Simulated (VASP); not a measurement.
Set up this calculation in VASP 6.6.1, as the native input.

```yaml
Task: single point
Functional: PBE
Potentials_or_basis: VASP PAW PBE potentials, release 64 (Hf_pv, Ta_pv, N)
Cutoff: 520 eV
k_mesh: 4 × 4 × 4
Occupations: gaussian, width 0.05 eV
Spin: no spin polarisation
Further_INCAR_settings: PREC = Normal; LREAL = Auto; ALGO = Fast; EDIFF = 1e-05; NBANDS = 47
```

The structure of HfTaN3 lies in POSCAR:

```
HfTaN3
1.0
    2.6919620000      1.5542050000      4.8573500000
   -2.6919620000      1.5542050000      4.8573500000
    0.0000000000     -3.1084100000      4.8573500000
Hf Ta N
2 2 6
Direct
    0.3570110000      0.3570110000      0.3570110000
    0.6429890000      0.6429890000      0.6429890000
    0.1423160000      0.1423160000      0.1423160000
    0.8576840000      0.8576840000      0.8576840000
    0.4386300000      0.0451470000      0.7685660000
    0.0451470000      0.7685660000      0.4386300000
    0.7685660000      0.4386300000      0.0451470000
    0.5613700000      0.9548530000      0.2314340000
    0.9548530000      0.2314340000      0.5613700000
    0.2314340000      0.5613700000      0.9548530000
```

The cell was built by a generator and needn't be a form met in nature.

These files were run (other wordings do the same):

INCAR

```
SYSTEM = HfTaN3
PREC     = Normal         ! precision mode
ENCUT    = 520            ! plane-wave cutoff, eV
EDIFF    = 1E-5           ! SCF threshold, eV
ISMEAR   = 0              ! smearing method
SIGMA    = 0.05           ! smearing width, eV
LREAL    = Auto         
LASPH    = .TRUE.         ! aspherical terms in the spheres
NELM     = 80             ! most SCF steps
ALGO     = Fast           ! electronic algorithm
ISIF     = 2              ! what is computed and relaxed
LWAVE    = .FALSE.        ! write WAVECAR
LCHARG   = .FALSE.        ! write CHGCAR
GGA      = PE             ! functional
NBANDS   = 47             ! bands
```

KPOINTS

```
regular mesh
0
G
  4 4 4
  0 0 0
```

Potentials or basis: VASP PAW PBE potentials, release 64 (Hf_pv, Ta_pv, N).

Run with:

```bash
$ cat potpaw_PBE.64/Hf_pv/POTCAR potpaw_PBE.64/Ta_pv/POTCAR potpaw_PBE.64/N/POTCAR > POTCAR
$ mpirun -np 1 vasp_std > vasp.out
```

It gave:

```
Pressure               : 0.0 GPa
Largest force          : 0.005 eV/Å
Band gap on the k mesh : 1.82 eV, indirect (least direct gap 1.95 eV)
```

Caveat: spin-orbit coupling is left out, which moves the levels of the heavy elements.

Run time: 69 s on 1 thread of Intel(R) Xeon(R) Platinum 8259CL CPU @ 2.50GHz (Skylake/Cascade Lake) (shared host), peak memory 0.21 GiB.
